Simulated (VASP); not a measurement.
TePdSe, 3 atoms in the cell. The cell holds a slab with vacuum, 3 atoms: a = 3.684 Å, b = 3.684 Å, c = 23.630 Å, α = 90.00°, β = 90.00°, γ = 120.00°. The cell was built by a generator and needn't be a form met in nature. The cell isn't the ideal one: the lower layer alone in the bilayer's cell.

- Program: VASP 6.6.1
- Task: single point
- Functional: PBE
- Dispersion: D3(BJ)
- Potentials or basis: VASP PAW PBE potentials, release 64 (Pd, Se, Te)
- Cutoff: 520 eV
- k mesh: 9 × 9 × 1
- Occupations: gaussian, width 0.1 eV
- Spin: no spin polarisation
- Dipole correction: yes
- Further INCAR settings: ALGO = Normal; EDIFF = 1e-06; NBANDS = 18

Potentials or basis: VASP PAW PBE potentials, release 64 (Pd, Se, Te).

The run is started by

```console
$ cat potpaw_PBE.64/Pd/POTCAR potpaw_PBE.64/Se/POTCAR potpaw_PBE.64/Te/POTCAR > POTCAR
$ mpirun -np 1 vasp_std > vasp.out
```

Hardware: 1 thread of Intel(R) Xeon(R) 6975P-C (Granite Rapids) (shared host).

Q: How long does it take, and how much memory?

A: Run time: 91 s on 1 thread of Intel(R) Xeon(R) 6975P-C (Granite Rapids), on a shared host, peak memory 0.41 GiB. Counts: scf iterations 26, k points 12.
